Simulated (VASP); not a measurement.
```yaml
crystal:
  lattice:
    - [1.81690, -3.22513, 0.00000]
    - [1.81690, 3.22513, 0.00000]
    - [0.00000, 0.00000, 4.97277]
  atoms:
    - { symbol: Pt, position: [0.00000, 0.00000, 0.00000] }
    - { symbol: Se, position: [0.33333, 0.66667, 0.25500] }
    - { symbol: Se, position: [0.68770, 0.35436, 0.74500] }
```

The base run (VASP): PBE GGA, plane waves, VASP's PBE PAW potentials (set 64). Numerical set-up: 400 eV cut-off, 6×6×4 Γ-centred mesh, Gaussian smearing of 0.050 eV, potentials Pt Se.

One setting is varied; ΔE counts from the most expensive setting. The base run took about 60 core-seconds. The timings are rough (shared machines, no repeats); factors under 2 mean little.

The pressure holds a Pulay error that falls with the cut-off, as the column shows.

| setting | cost over the base run | electronic steps | ΔE (meV/atom) | pressure (GPa) |
|---|---|---|---|---|
| ENCUT = 300 | within a factor of 2 | 13 | -2.1 | 12.12 |
| base run | reference | 13 | 0.4 | 12.28 |
| ENCUT = 375 | within a factor of 2 | 13 | 0.5 | 12.21 |
| ENCUT = 475 | within a factor of 2 | 13 | 0.2 | 12.32 |
| ENCUT = 600 | within a factor of 2 | 13 | 0.1 | 12.33 |
| ENCUT = 700 | within a factor of 2 | 13 | 0.0 | 12.34 |
| ENCUT = 725 | about 3 times | 13 | 0.0 | 12.34 |

Left out are runs that failed, have no time on record or changed the cell.

The compound is PtSe2 in the 1T layered structure. The cell was not relaxed at this level, it is distorted from the ideal structure.
